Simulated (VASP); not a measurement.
# H on W(110): binding against coverage

Aim: adsorption energy and work function of H on W(110) from low coverage to a full layer.

Program: VASP 6.6.1. Level of theory: PBE; plane waves and PAW (W), in the first sound run; inputs show where later runs differ. Results are calculated unless marked as measured.

## Step 1: Set-up

The structure is cubic, space group Im-3m (No. 229). The conventional cell has a = 3.160 Å, b = 3.160 Å, c = 3.160 Å, α = 90.00°, β = 90.00°, γ = 90.00°. W has 8 W at 2.74 Å nearest.

As a file:

```xyz
1
Lattice="-1.5800 1.5800 1.5800 1.5800 -1.5800 1.5800 1.5800 1.5800 -1.5800" Properties=species:S:1:pos:R:3 pbc="T T T"
W     0.0000    0.0000    0.0000
```

## Step 2: The bulk reference, job relaxation, k-mesh 17×17×17

The bulk crystal is relaxed first, so that the slabs are cut at this functional's lattice.

Input file INCAR:

```
SYSTEM = W
PREC = Accurate
ENCUT = 420
EDIFF = 1E-06
NELM = 120
ISMEAR = 1
SIGMA = 0.15
LREAL = .FALSE.
ALGO = Normal
GGA = PE
NBANDS = 9
LASPH = .TRUE.
LORBIT = 11
LWAVE = .FALSE.
LCHARG = .FALSE.
KPAR = 8
IBRION = 2
NSW = 30
ISIF = 3
EDIFFG = -0.01
POTIM = 0.4
```

Input file POSCAR:

```
W
1.0
   -1.5800000000      1.5800000000      1.5800000000
    1.5800000000     -1.5800000000      1.5800000000
    1.5800000000      1.5800000000     -1.5800000000
W
1
Direct
    0.0000000000      0.0000000000      0.0000000000
```

Input file KPOINTS:

```
Automatic mesh
0
Gamma
17 17 17
0 0 0
```

The projector-augmented-wave data sets are W (PBE family, release 64).

The run is started by

```
> mpirun -np 8 vasp_std
```

Log:

```text
[banner, memory and clock lines left out]
running    8 mpi-ranks, on    1 nodes
 distrk:  each k-point on    1 cores,    8 groups
 distr:  one band on    1 cores,    1 groups

 POSCAR found type information on POSCAR W
 POSCAR found :  1 types and       1 ions
|                                                                             |
|           W    W    AA    RRRRR   N    N  II  N    N   GGGG   !!!           |
|           W    W   A  A   R    R  NN   N  II  NN   N  G    G  !!!           |
|           W    W  A    A  R    R  N N  N  II  N N  N  G       !!!           |
|           W WW W  AAAAAA  RRRRR   N  N N  II  N  N N  G  GGG   !            |
|           WW  WW  A    A  R   R   N   NN  II  N   NN  G    G                |
|           W    W  A    A  R    R  N    N  II  N    N   GGGG   !!!           |
|                                                                             |
|     For optimal performance we recommend to set                             |
|       NCORE = 2 up to number-of-cores-per-socket                            |
|     NCORE specifies how many cores store one orbital (NPAR=cpu/NCORE).      |
|     This setting can greatly improve the performance of VASP for DFT.       |
|     The default, NCORE=1 might be grossly inefficient on modern             |
|     multi-core architectures or massively parallel machines. Do your        |
|     Unfortunately you need to use the default for GW and RPA                |
|     calculations (for HF NCORE is supported but not extensively tested      |
|     yet).                                                                   |
|                                                                             |

 LDA part: xc-table for (Slater+PW92), standard interpolation
 POSCAR, INCAR and KPOINTS ok, starting setup
 FFT: planning ... GRIDC
 FFT: planning ... GRID_SOFT
 FFT: planning ... GRID
 WAVECAR not read
 entering main loop
       N       E                     dE             d eps       ncg     rms          rms(c)
DAV:   1     0.465199577683E+01    0.46520E+01   -0.26455E+03  2994   0.477E+02
DAV:   2    -0.133464871483E+02   -0.17998E+02   -0.17222E+02  3422   0.119E+02
DAV:   3    -0.136881063775E+02   -0.34162E+00   -0.33860E+00  3434   0.132E+01
DAV:   4    -0.136891257666E+02   -0.10194E-02   -0.10192E-02  3452   0.734E-01
DAV:   5    -0.136891279581E+02   -0.21915E-05   -0.21923E-05  3466   0.312E-02    0.207E+01
DAV:   6    -0.132109703475E+02    0.47816E+00   -0.34074E-01  3302   0.379E+00    0.102E+01
DAV:   7    -0.130200553888E+02    0.19091E+00   -0.42212E-01  3420   0.405E+00    0.331E-01
DAV:   8    -0.130184826724E+02    0.15727E-02   -0.23077E-03  3201   0.365E-01    0.133E-01
DAV:   9    -0.130183116583E+02    0.17101E-03   -0.20141E-04  3544   0.695E-02    0.221E-02
DAV:  10    -0.130183119761E+02   -0.31779E-06   -0.18038E-05  3449   0.303E-02    0.221E-02
DAV:  11    -0.130183106702E+02    0.13059E-05   -0.71513E-07  1822   0.798E-03    0.470E-03
DAV:  12    -0.130183107104E+02   -0.40177E-07   -0.29604E-08  1567   0.204E-03
   1 F= -.13018311E+02 E0= -.13018181E+02  d E =-.130183E+02
 curvature:   0.00 expect dE= 0.000E+00 dE for cont linesearch  0.000E+00
 trial: gam= 0.00000 g(F)=  0.366E-65 g(S)=  0.148E-01 ort = 0.000E+00 (trialstep = 0.100E+01)
 search vector abs. value=  0.148E-01
 bond charge predicted
       N       E                     dE             d eps       ncg     rms          rms(c)
DAV:   1    -0.130178725467E+02    0.43812E-03   -0.57297E-01  2987   0.535E+00    0.228E+00
DAV:   2    -0.130092313316E+02    0.86412E-02   -0.90347E-03  3333   0.713E-01    0.978E-01
DAV:   3    -0.130067626765E+02    0.24687E-02   -0.63386E-03  3697   0.489E-01    0.239E-02
DAV:   4    -0.130067750962E+02   -0.12420E-04   -0.45663E-05  3284   0.439E-02    0.113E-02
DAV:   5    -0.130067884440E+02   -0.13348E-04   -0.37210E-05  3337   0.288E-02    0.370E-03
DAV:   6    -0.130067887627E+02   -0.31867E-06   -0.32766E-07  2086   0.457E-03
   2 F= -.13006789E+02 E0= -.13006772E+02  d E =0.115219E-01
 trial-energy change:    0.011522  1 .order    0.011176   -0.014786    0.037138
 step:   0.2768(harm=  0.2848)  dis= 0.00000  next Energy=   -13.020349 (dE=-0.204E-02)
 bond charge predicted
       N       E                     dE             d eps       ncg     rms          rms(c)
DAV:   1    -0.130260992647E+02   -0.19311E-01   -0.30616E-01  3006   0.399E+00    0.164E+00
DAV:   2    -0.130216319914E+02    0.44673E-02   -0.43516E-03  3355   0.481E-01    0.710E-01
DAV:   3    -0.130202869019E+02    0.13451E-02   -0.34782E-03  3767   0.368E-01    0.163E-02
DAV:   4    -0.130203019371E+02   -0.15035E-04   -0.23020E-05  3268   0.318E-02    0.116E-02
DAV:   5    -0.130203143567E+02   -0.12420E-04   -0.17539E-05  3387   0.203E-02    0.283E-03
DAV:   6    -0.130203144454E+02   -0.88705E-07   -0.17301E-07  1712   0.326E-03
   3 F= -.13020314E+02 E0= -.13020214E+02  d E =-.200374E-02
 curvature:  -0.14 expect dE=-0.602E-07 dE for cont linesearch -0.602E-07
 trial: gam= 0.00000 g(F)=  0.513E-64 g(S)=  0.423E-06 ort =-0.791E-04 (trialstep = 0.855E+00)
 search vector abs. value=  0.423E-06
 reached required accuracy - stopping structural energy minimisation
```

The job ended after 3.8 s (8 MPI ranks of Intel Xeon 6975P-C (Granite Rapids), shared host; peak memory 1 GiB).

Lines that name or quote the potential files are left out of all logs, and their timing lines are given in words.

From OUTCAR (step 2):

```text
ion  position               nearest neighbor table
   1  0.000  0.000  0.000-

  LATTYP: Found a body centered cubic cell.
 ALAT       =     3.1600000000

 Subroutine GETGRP returns: Found 48 space group operations
 (whereof 48 operations were pure point group operations)

The static configuration has the point symmetry O_h .

 Found    165 irreducible k-points:

   k-points           NKPTS =    165   k-points in BZ     NKDIM =    165   number of bands    NBANDS=      9

   dimension x,y,z NGX =    18 NGY =   18 NGZ =   18
   dimension x,y,z NGXF=    36 NGYF=   36 NGZF=   36

   ENCUT  =  420.0 eV  30.87 Ry    5.56 a.u.   4.57  4.57  4.57*2*pi/ulx,y,z

   NELECT =       6.0000    total number of electrons

 k-points in reciprocal lattice and weights: Automatic mesh
   0.00000000  0.00000000  0.00000000       0.000
   0.05882353  0.00000000  0.00000000       0.002
   0.11764706  0.00000000  0.00000000       0.002
   0.17647059  0.00000000  0.00000000       0.002
   0.23529412  0.00000000  0.00000000       0.002
   0.29411765  0.00000000  0.00000000       0.002
   0.35294118  0.00000000  0.00000000       0.002
   0.41176471  0.00000000  0.00000000       0.002
   0.47058824  0.00000000  0.00000000       0.002
[...]
-0.47058824 -0.47058824  0.41176471       0.002
  -0.47058824  0.47058824  0.47058824       0.001

 average (electrostatic) potential at core
       1 -38.0151

 E-fermi :   7.7736

 k-point     1 :       0.0000    0.0000    0.0000
  band No.  band energies     occupation
      1      -1.8333      2.00000
      2       6.5031      2.00000
      3       6.5031      2.00000
      4       6.5031      2.00000
      5       9.9529     -0.00000
      6       9.9529     -0.00000
      7      22.9495      0.00000
      8      22.9495      0.00000
      9      22.9495      0.00000

 k-point     2 :       0.0588    0.0000    0.0000
  band No.  band energies     occupation
      1      -1.6711      2.00000
      2       6.4033      2.00000
      3       6.4819      2.00000
      4       6.6641      2.00000
      5       9.7953     -0.00000
      6       9.9555     -0.00000
      7      23.0888      0.00000
      8      23.2326      0.00000
      9      23.3459      0.00000

 k-point     3 :       0.1176    0.0000    0.0000
  band No.  band energies     occupation
      1      -1.2029      2.00000
      2       6.1295      2.00000
      3       6.3855      2.00000
      4       7.1413      2.00000
      5       9.4692     -0.00000
      6       9.9715     -0.00000
      7      23.4207      0.00000
      8      24.0536      0.00000
      9      24.3232      0.00000

  Total       -0.0019115     -0.0019115     -0.0019115      0.0000000      0.0000000      0.0000000
  in kB       -0.1919069     -0.1919069     -0.1919069      0.0000000      0.0000000      0.0000000
  external PRESSURE =      -0.1919069 kB  Pullay stress =       0.0000000 kB

  energy-cutoff  :      420.00
  volume of cell :       15.96
      direct lattice vectors                 reciprocal lattice vectors
    -1.586030819  1.586030819  1.586030819     0.000000000  0.315252386  0.315252386
     1.586030819 -1.586030819  1.586030819     0.315252386  0.000000000  0.315252386
     1.586030819  1.586030819 -1.586030819     0.315252386  0.315252386  0.000000000

 POSITION                                       TOTAL-FORCE (eV/Angst)
 -----------------------------------------------------------------------------------
     -0.00000      0.00000      0.00000         0.000000      0.000000      0.000000
 -----------------------------------------------------------------------------------
    total drift:                                0.000000      0.000000      0.000000

  FREE ENERGIE OF THE ION-ELECTRON SYSTEM (eV)
  ---------------------------------------------------
  free  energy   TOTEN  =       -13.0203144454 eV

  energy  without entropy=      -13.0200146012  energy(sigma->0) =      -13.02021450

 reached required accuracy - stopping structural energy minimisation

 total charge
# of ion       s       p       d       tot
------------------------------------------
    1        0.674   0.721   4.144   5.539

[... 3 further parts left out ...]
```

CONTCAR:

```
W
   1.00000000000000
    -1.5860308191206545    1.5860308191206545    1.5860308191206545
     1.5860308191206545   -1.5860308191206545    1.5860308191206545
     1.5860308191206545    1.5860308191206545   -1.5860308191206545
  W
     1
Direct
     0.0000000000000000    0.0000000000000000    0.0000000000000000
```

The data set W keeps the semicore shell frozen, which is cheaper and a little less accurate. The run keeps the 48 symmetry operations of its start, so it cannot find a distortion of lower symmetry.

The steps of the relaxation:

| step | energy less that of the first step (eV) | largest force (eV/Å) | pressure (GPa) | volume (Å³) |
| --- | --- | --- | --- | --- |
| 1 | 0.0000 | 0.0000 | 3.63 | 15.78 |
| 2 | 0.0115 | 0.0000 | -8.75 | 16.44 |
| 3 | -0.0020 | 0.0000 | -0.02 | 15.96 |

| conventional cell, symmetrised | before | after | change |
| --- | --- | --- | --- |
| a (Å) | 3.160 | 3.172 | +0.4 % |
| b (Å) | 3.160 | 3.172 | +0.4 % |
| c (Å) | 3.160 | 3.172 | +0.4 % |
| volume (Å³/atom) | 15.78 | 15.96 | +1.1 % |

Final coordinates:

```xyz
1
Lattice="-1.5860 1.5860 1.5860 1.5860 -1.5860 1.5860 1.5860 1.5860 -1.5860" Properties=species:S:1:pos:R:3 pbc="T T T"
W     0.0000    0.0000    0.0000
```

This step gave:

- electronic cycles: 24
- electrons: 6
- free energy (TOTEN): -13.02 eV
- energy at zero smearing: -13.02 eV
- Fermi energy: 7.774 eV
- metallic: yes

The run ended after 3 ionic steps, 0.002 eV below its first step, once forces and stress met EDIFFG = -0.01.

Energy at zero smearing: -13.02021 eV.

## Step 3: The bulk reference, job self-consistent run, k-mesh 21×21×21

Input file INCAR:

```
SYSTEM = W
PREC = Normal
ENCUT = 320
EDIFF = 1E-06
NELM = 120
ISMEAR = 1
SIGMA = 0.15
LREAL = .FALSE.
ALGO = Fast
GGA = PE
NBANDS = 9
LASPH = .TRUE.
LORBIT = 11
LWAVE = .FALSE.
LCHARG = .FALSE.
KPAR = 8
```

Input file POSCAR:

```
W
1.0
   -1.5860308191      1.5860308191      1.5860308191
    1.5860308191     -1.5860308191      1.5860308191
    1.5860308191      1.5860308191     -1.5860308191
W
1
Direct
    0.0000000000      0.0000000000      0.0000000000
```

Input file KPOINTS:

```
Automatic mesh
0
Gamma
21 21 21
0 0 0
```

The run is started by

```
> mpirun -np 8 vasp_std
```

Log:

```text
[banner, memory and clock lines left out]
running    8 mpi-ranks, on    1 nodes
[...]
[... a notice as in an earlier step ...]

 LDA part: xc-table for (Slater+PW92), standard interpolation
 POSCAR, INCAR and KPOINTS ok, starting setup
[...]
entering main loop
       N       E                     dE             d eps       ncg     rms          rms(c)
DAV:   1    -0.936544708897E+00   -0.93654E+00   -0.22076E+03  5486   0.371E+02
DAV:   2    -0.134749939859E+02   -0.12538E+02   -0.12006E+02  5976   0.964E+01
DAV:   3    -0.137006980308E+02   -0.22570E+00   -0.22442E+00  5998   0.101E+01
DAV:   4    -0.137012334810E+02   -0.53545E-03   -0.53542E-03  5986   0.519E-01
[...]
RMM:  12    -0.130128313752E+02   -0.36630E-05   -0.15539E-05  5706   0.232E-02    0.591E-02
RMM:  13    -0.130128271124E+02    0.42629E-05   -0.35436E-06  5534   0.132E-02    0.300E-02
RMM:  14    -0.130128271900E+02   -0.77671E-07   -0.33030E-07  3419   0.470E-03
   1 F= -.13012827E+02 E0= -.13012504E+02  d E =-.971017E-03
```

Wall time 1.8 s (8 MPI ranks); peak memory 0.9 GiB.

OUTCAR, selected parts (step 3):

```text
  Total       -0.0899007     -0.0899007     -0.0899007     -0.0000000      0.0000000     -0.0000000
  in kB       -9.0256567     -9.0256567     -9.0256567     -0.0000000      0.0000000     -0.0000000
  external PRESSURE =      -9.0256567 kB  Pullay stress =       0.0000000 kB

 POSITION                                       TOTAL-FORCE (eV/Angst)
 -----------------------------------------------------------------------------------
      0.00000      0.00000      0.00000         0.000000      0.000000      0.000000
 -----------------------------------------------------------------------------------
    total drift:                               -0.000000      0.000000      0.000000

  FREE ENERGIE OF THE ION-ELECTRON SYSTEM (eV)
  ---------------------------------------------------
  free  energy   TOTEN  =       -13.0128271900 eV

  energy  without entropy=      -13.0118561731  energy(sigma->0) =      -13.01250352

[... 3 further parts left out ...]
[key lines of the parts left out:]
E-fermi :   7.8244
```

Numbers from this step:

```
electronic cycles       : 14
free energy (TOTEN)     : -13.01 eV
energy at zero smearing : -13.01 eV
Fermi energy            : 7.824 eV
```

Energy at zero smearing: -13.01250 eV.

The run ends at a pressure of -0.90 GPa.

(Part 1 of 10 ends here.)

[Lines on the potential files, build, host, timing and source positions are cut from VASP's logs without a mark.]

[Logs are printed without paths, hosts, clocks, repeated set-up lines and the standing remarks that a program may print on its own settings, such as how far it seeks lower states.]

[Hosts, paths, dates, database ids (printed as entryN), source tags and the programs' standing remarks are cut or masked in the printed files.]

[Runs that stopped without an error message from VASP are left out.]

[In band tables of VASP the shares of atoms and orbitals are scaled to a sum of 1 inside the atoms' spheres.]
